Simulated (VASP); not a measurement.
# A VASP study of TlNi2S2 (LDA + U): structure first, properties next, part 2 of 13

Wanted: the relaxed cell of TlNi2S2 and its properties. The start is a cell from a database of measured crystal structures.

VASP 6.6.1, plane waves and PAW; the level of theory is named at each step.

Still holding for the runs below: The k-mesh is coarse for a metal.

So far. Step 2 (Magnetic order: ferromagnetic): The run ends ferromagnetic with a largest moment of 0.86 μB, and the mesh shows no gap.

## 3. Magnetic order: antiferromagnetic within the cell

This step: LDA, DFT+U (Ni d 5 eV), spin-polarised from an antiferromagnetic start; plane waves and PAW (Tl_d, Ni, S) (VASP 6.6.1).

Next, a pattern with opposite moments.

Contents of INCAR:

```
SYSTEM = TlNi2S2
PREC = Accurate
ENCUT = 400
EDIFF = 1E-06
NELM = 100
ISMEAR = 0
SIGMA = 0.05
LREAL = .FALSE.
ALGO = Normal
GGA = CA
NBANDS = 31
ISPIN = 2
MAGMOM = 0 1 -1 0 0
LDAU = .TRUE.
LDAUTYPE = 2
LDAUL = -1 2 -1
LDAUU = 0 5 0
LDAUJ = 0 0 0
LDAUPRINT = 1
LASPH = .TRUE.
LMAXMIX = 4
LORBIT = 11
LWAVE = .FALSE.
LCHARG = .FALSE.
KPAR = 8
ISIF = 2
```

Contents of POSCAR:

```
TlNi2S2
1.0
    0.0000000000     -3.7920000000      0.0000000000
   -3.7920000000      0.0000000000      0.0000000000
    1.8960000000     -1.8960000000     -6.3850000000
Tl Ni S
1 2 2
Direct
    0.0000000000      0.0000000000      0.0000000000
    0.7500000000      0.7500000000      0.5000000000
    0.2500000000      0.2500000000      0.5000000000
    0.3600000000      0.6400000000      0.2800000000
    0.6400000000      0.3600000000      0.7200000000
```

Contents of KPOINTS:

```
Automatic mesh
0
Gamma
6 6 6
0 0 0
```

The projector-augmented-wave data sets are Tl_d, Ni and S (LDA family, release 64).

The run is started by

```sh
mpirun -np 8 vasp_std
```

The log of the run:

```text
[banner, memory and clock lines left out]
running    8 mpi-ranks, on    1 nodes
 distrk:  each k-point on    1 cores,    8 groups
 distr:  one band on    1 cores,    1 groups

 POSCAR found type information on POSCAR TlNiS
 POSCAR found :  3 types and       5 ions
 [... a notice as in an earlier step ...]

 LDA part: xc-table for (Slater(with rela. corr.)+CA(PZ))
 , standard interpolation
 POSCAR, INCAR and KPOINTS ok, starting setup
 FFT: planning ... GRIDC
 FFT: planning ... GRID_SOFT
 FFT: planning ... GRID
 WAVECAR not read
 entering main loop
       N       E                     dE             d eps       ncg     rms          rms(c)
DAV:   1     0.290474810400E+03    0.29047E+03   -0.17591E+04  3720   0.127E+03
DAV:   2     0.324502400307E+01   -0.28723E+03   -0.27376E+03  3860   0.312E+02
DAV:   3    -0.205902055068E+02   -0.23835E+02   -0.23357E+02  4399   0.102E+02
DAV:   4    -0.212745765757E+02   -0.68437E+00   -0.68227E+00  4203   0.170E+01
DAV:   5    -0.212937910022E+02   -0.19214E-01   -0.19210E-01  4506   0.300E+00    0.142E+01
DAV:   6    -0.215793035689E+02   -0.28551E+00   -0.10277E+01  4387   0.483E+01    0.128E+01
DAV:   7    -0.205977319629E+02    0.98157E+00   -0.54632E+00  4381   0.425E+01    0.564E+00
DAV:   8    -0.206851578149E+02   -0.87426E-01   -0.98374E-01  5158   0.667E+00    0.341E+00
DAV:   9    -0.207173781508E+02   -0.32220E-01   -0.20610E-01  5178   0.518E+00    0.233E+00
DAV:  10    -0.207461584821E+02   -0.28780E-01   -0.21978E-01  5835   0.605E+00    0.175E+00
DAV:  11    -0.207866296363E+02   -0.40471E-01   -0.37276E-01  5611   0.765E+00    0.100E+00
DAV:  12    -0.207985014898E+02   -0.11872E-01   -0.15719E-01  5660   0.499E+00    0.354E-01
DAV:  13    -0.208016982153E+02   -0.31967E-02   -0.28953E-02  4357   0.117E+00    0.359E-01
DAV:  14    -0.208016309110E+02    0.67304E-04   -0.15503E-03  5092   0.418E-01    0.242E-01
DAV:  15    -0.208015464969E+02    0.84414E-04   -0.69140E-04  5073   0.496E-01    0.898E-02
DAV:  16    -0.208015696328E+02   -0.23136E-04   -0.11549E-03  5705   0.429E-01    0.397E-02
DAV:  17    -0.208015898759E+02   -0.20243E-04   -0.14769E-04  4920   0.981E-02    0.194E-02
DAV:  18    -0.208015964081E+02   -0.65322E-05   -0.47652E-05  5781   0.839E-02    0.735E-03
DAV:  19    -0.208015973345E+02   -0.92635E-06   -0.13121E-05  5277   0.366E-02    0.408E-03
DAV:  20    -0.208015972446E+02    0.89902E-07   -0.24539E-06  2317   0.157E-02
   1 F= -.20801597E+02 E0= -.20800177E+02  d E =-.283951E-02  mag=     0.0000
```

It took 31 s on 8 MPI ranks of AMD EPYC 7R43, shared host; peak memory 1.9 GiB; 3.9 min of CPU time.

Parts of OUTCAR (step 3):

```text
The static configuration has the point symmetry D_4h.

 Found     30 irreducible k-points:

   k-points           NKPTS =     30   k-points in BZ     NKDIM =     30   number of bands    NBANDS=     31

   NELECT =      45.0000    total number of electrons

atom =   2  type =  2  l = 2

 onsite density matrix

spin component  1

  0.9360  0.0000 -0.0000 -0.0000 -0.0000
  0.0000  0.9642 -0.0000  0.0000  0.0000
 -0.0000 -0.0000  0.9510 -0.0000  0.0000
 -0.0000  0.0000 -0.0000  0.9642  0.0000
 -0.0000  0.0000  0.0000  0.0000  0.9259

spin component  2

  0.9399 -0.0000 -0.0000  0.0000  0.0000
 -0.0000  0.4793  0.0000 -0.0000 -0.0000
 -0.0000  0.0000  0.9423  0.0000  0.0000
  0.0000 -0.0000  0.0000  0.4793  0.0000
  0.0000 -0.0000  0.0000  0.0000  0.9439

 occupancies and eigenvectors

  o =  0.4793  v =  0.0000  0.0000  0.0000  0.0000  0.0000  0.0000  0.1277 -0.0000  0.9918  0.0000      0.0000  0.0000  0.0000  0.0000  0.0000  0.0000  0.0000  0.0000  0.0000  0.0000
  o =  0.4793  v =  0.0000  0.0000  0.0000  0.0000  0.0000  0.0000 -0.9918 -0.0000  0.1277  0.0000      0.0000  0.0000  0.0000  0.0000  0.0000  0.0000  0.0000  0.0000  0.0000  0.0000
  o =  0.9259  v =  0.0000 -0.0000 -0.0000  0.0000 -1.0000  0.0000  0.0000  0.0000  0.0000  0.0000      0.0000  0.0000  0.0000  0.0000  0.0000  0.0000  0.0000  0.0000  0.0000  0.0000
  o =  0.9360  v =  1.0000  0.0000  0.0000  0.0000  0.0000  0.0000  0.0000  0.0000  0.0000  0.0000      0.0000  0.0000  0.0000  0.0000  0.0000  0.0000  0.0000  0.0000  0.0000  0.0000
  o =  0.9399  v =  0.0000  0.0000  0.0000  0.0000  0.0000  1.0000  0.0000  0.0000  0.0000  0.0000      0.0000  0.0000  0.0000  0.0000  0.0000  0.0000  0.0000  0.0000  0.0000  0.0000
  o =  0.9423  v =  0.0000  0.0000  0.0000  0.0000  0.0000  0.0000  0.0000 -1.0000 -0.0000 -0.0000      0.0000  0.0000  0.0000  0.0000  0.0000  0.0000  0.0000  0.0000  0.0000  0.0000
  o =  0.9439  v =  0.0000  0.0000  0.0000  0.0000  0.0000  0.0000 -0.0000  0.0000  0.0000 -1.0000      0.0000  0.0000  0.0000  0.0000  0.0000  0.0000  0.0000  0.0000  0.0000  0.0000
  o =  0.9510  v =  0.0000  0.0000  1.0000  0.0000 -0.0000  0.0000  0.0000  0.0000  0.0000  0.0000      0.0000  0.0000  0.0000  0.0000  0.0000  0.0000  0.0000  0.0000  0.0000  0.0000
  o =  0.9642  v =  0.0000  0.7736 -0.0000  0.6337  0.0000  0.0000  0.0000  0.0000  0.0000  0.0000      0.0000  0.0000  0.0000  0.0000  0.0000  0.0000  0.0000  0.0000  0.0000  0.0000
  o =  0.9642  v =  0.0000 -0.6337  0.0000  0.7736  0.0000  0.0000  0.0000  0.0000  0.0000  0.0000      0.0000  0.0000  0.0000  0.0000  0.0000  0.0000  0.0000  0.0000  0.0000  0.0000

atom =   3  type =  2  l = 2

 onsite density matrix

spin component  1

  0.9399  0.0000 -0.0000  0.0000 -0.0000
  0.0000  0.4793  0.0000 -0.0000 -0.0000
 -0.0000  0.0000  0.9423  0.0000  0.0000
  0.0000 -0.0000  0.0000  0.4793  0.0000
 -0.0000 -0.0000  0.0000  0.0000  0.9439

spin component  2

  0.9360 -0.0000 -0.0000 -0.0000 -0.0000
 -0.0000  0.9642 -0.0000  0.0000 -0.0000
 -0.0000 -0.0000  0.9510 -0.0000 -0.0000
 -0.0000  0.0000 -0.0000  0.9642 -0.0000
 -0.0000 -0.0000 -0.0000 -0.0000  0.9259

 occupancies and eigenvectors

  o =  0.4793  v =  0.0000 -0.9918  0.0000  0.1277  0.0000  0.0000  0.0000  0.0000  0.0000  0.0000      0.0000  0.0000  0.0000  0.0000  0.0000  0.0000  0.0000  0.0000  0.0000  0.0000
  o =  0.4793  v =  0.0000 -0.1277  0.0000 -0.9918 -0.0000  0.0000  0.0000  0.0000  0.0000  0.0000      0.0000  0.0000  0.0000  0.0000  0.0000  0.0000  0.0000  0.0000  0.0000  0.0000
  o =  0.9259  v =  0.0000  0.0000  0.0000  0.0000  0.0000  0.0000  0.0000  0.0000 -0.0000 -1.0000      0.0000  0.0000  0.0000  0.0000  0.0000  0.0000  0.0000  0.0000  0.0000  0.0000
  o =  0.9360  v =  0.0000  0.0000  0.0000  0.0000  0.0000  1.0000  0.0000  0.0000  0.0000  0.0000      0.0000  0.0000  0.0000  0.0000  0.0000  0.0000  0.0000  0.0000  0.0000  0.0000
  o =  0.9399  v =  1.0000  0.0000  0.0000  0.0000  0.0000  0.0000  0.0000  0.0000  0.0000  0.0000      0.0000  0.0000  0.0000  0.0000  0.0000  0.0000  0.0000  0.0000  0.0000  0.0000
  o =  0.9423  v =  0.0000 -0.0000 -1.0000 -0.0000  0.0000  0.0000  0.0000  0.0000  0.0000  0.0000      0.0000  0.0000  0.0000  0.0000  0.0000  0.0000  0.0000  0.0000  0.0000  0.0000
  o =  0.9439  v =  0.0000  0.0000  0.0000 -0.0000  1.0000  0.0000  0.0000  0.0000  0.0000  0.0000      0.0000  0.0000  0.0000  0.0000  0.0000  0.0000  0.0000  0.0000  0.0000  0.0000
  o =  0.9510  v =  0.0000  0.0000  0.0000  0.0000  0.0000  0.0000  0.0000  1.0000 -0.0000  0.0000      0.0000  0.0000  0.0000  0.0000  0.0000  0.0000  0.0000  0.0000  0.0000  0.0000
  o =  0.9642  v =  0.0000  0.0000  0.0000  0.0000  0.0000  0.0000  0.0211 -0.0000 -0.9998  0.0000      0.0000  0.0000  0.0000  0.0000  0.0000  0.0000  0.0000  0.0000  0.0000  0.0000
  o =  0.9642  v =  0.0000  0.0000  0.0000  0.0000  0.0000  0.0000 -0.9998  0.0000 -0.0211 -0.0000      0.0000  0.0000  0.0000  0.0000  0.0000  0.0000  0.0000  0.0000  0.0000  0.0000

 E-fermi :   6.0299

 spin component 1
 k-point     1 :       0.0000    0.0000    0.0000
  band No.  band energies     occupation
    ...
     17       3.6737      1.00000
     18       3.8203      1.00000
     19       4.3755      1.00000
     20       4.5213      1.00000
     21       4.5213      1.00000
     22       6.0441      0.34438
     23       6.8087      0.00000
     24       6.8087      0.00000
     25       8.0511      0.00000
     26      10.6687      0.00000
    ...

 k-point     2 :       0.1667    0.0000    0.0000
  band No.  band energies     occupation
    ...
     18       3.6853      1.00000
     19       4.0839      1.00000
     20       4.6101      1.00000
     21       4.8854      1.00000
     22       5.9769      0.93335
     23       6.6957      0.00000
     24       6.8536      0.00000
     25       8.5860      0.00000
     26       9.5687      0.00000
     27      11.3536      0.00000
    ...

 k-point     3 :       0.3333    0.0000   -0.0000
  band No.  band energies     occupation
    ...
     18       3.3588      1.00000
     19       3.8027      1.00000
     20       4.4762      1.00000
     21       5.2956      1.00000
     22       5.6451      1.00000
     23       6.5493      0.00000
     24       6.8738      0.00000
     25       8.2615      0.00000
     26       9.4279      0.00000
     27      11.4720      0.00000
    ...

 k-point     4 :       0.5000    0.0000   -0.0000
  band No.  band energies     occupation
    ...
     18       3.2579      1.00000
     19       3.6508      1.00000
     20       3.9499      1.00000
     21       5.4342      1.00000
     22       5.5087      1.00000
     23       6.4531      0.00000
     24       6.8175      0.00000
     25       8.0073      0.00000
     26      10.5832      0.00000
     27      10.8253      0.00000
    ...

  Total       -6.1000594     -6.1000594     -3.5007305      0.0000000      0.0000000      0.0000000
  in kB     -106.4503486   -106.4503486    -61.0902218      0.0000000      0.0000000      0.0000000
  external PRESSURE =     -91.3303063 kB  Pullay stress =       0.0000000 kB

 POSITION                                       TOTAL-FORCE (eV/Angst)
 -----------------------------------------------------------------------------------
      0.00000      0.00000      0.00000        -0.000000      0.000000      0.000000
     -1.89600     -3.79200     -3.19250        -0.000000      0.000000      0.000000
      0.00000     -1.89600     -3.19250         0.000000     -0.000000      0.000000
     -1.89600     -1.89600     -1.78780         0.000000     -0.000000     -1.365440
      0.00000     -3.79200     -4.59720        -0.000000      0.000000      1.365440
 -----------------------------------------------------------------------------------
    total drift:                               -0.000000     -0.000000     -0.000000

  FREE ENERGIE OF THE ION-ELECTRON SYSTEM (eV)
  ---------------------------------------------------
  free  energy   TOTEN  =       -20.8015972446 eV

  energy  without entropy=      -20.7987577309  energy(sigma->0) =      -20.80017749

 total charge
# of ion       s       p       d       tot
------------------------------------------
    1        1.279   0.196   9.662  11.137
    2        0.379   0.409   8.497   9.284
    3        0.379   0.409   8.497   9.284
    4        1.339   2.304   0.000   3.642
    5        1.339   2.304   0.000   3.642
--------------------------------------------------
tot          4.714   5.621  26.655  36.990

 magnetization (x)
# of ion       s       p       d       tot
------------------------------------------
    1        0.000   0.000   0.000   0.000
    2        0.006   0.009   0.957   0.972
    3       -0.006  -0.009  -0.957  -0.972
    4        0.000   0.000   0.000   0.000
    5        0.000   0.000   0.000   0.000
--------------------------------------------------
tot          0.000   0.000  -0.000  -0.000

[... 7 parts as in an earlier step ...]

[... 4 further parts left out ...]
```

At this level the cell is under a tension of 9.1 GPa, so at these settings it is away from equilibrium.

Numbers from this step:

```yaml
scf_cycles: 20
bands: 31
free_energy_toten: -20.80 eV
energy_at_zero_smearing: -20.80 eV
fermi_energy: 6.030 eV
pressure: -9.133 GPa
```

Spin moment in the PAW sphere by atom:

| atom | spin moment in the PAW sphere (μB) |
| --- | --- |
| Tl1 | 0.000 |
| Ni2 | 0.972 |
| Ni3 | -0.972 |
| S4 | 0.000 |
| S5 | 0.000 |

Force by atom:

| atom | x (eV/Å) | y (eV/Å) | z (eV/Å) | size |
| --- | --- | --- | --- | --- |
| Tl1 | 0.00 | 0.00 | 0.00 | 0.00 |
| Ni2 | 0.00 | 0.00 | 0.00 | 0.00 |
| Ni3 | 0.00 | 0.00 | 0.00 | 0.00 |
| S4 | 0.00 | 0.00 | -1.37 | 1.37 |
| S5 | 0.00 | 0.00 | 1.37 | 1.37 |

The energy lies +22.6 meV an atom from the first pattern. The run ends antiferromagnetic with a largest moment of 0.97 μB, and the mesh shows no gap.

[end of part 2 of 13]

[Lines on the potential files, build, host, timing and source positions are cut from VASP's logs without a mark.]

[Logs are printed without paths, hosts, clocks, repeated set-up lines and the standing remarks that a program may print on its own settings, such as how far it seeks lower states.]

[Hosts, paths, dates, database ids (printed as entryN), source tags and the programs' standing remarks are cut or masked in the printed files.]

[A measured line is paired with the nearest computed mode of its activity, which favours agreement.]

[In band tables of VASP the shares of atoms and orbitals are scaled to a sum of 1 inside the atoms' spheres.]
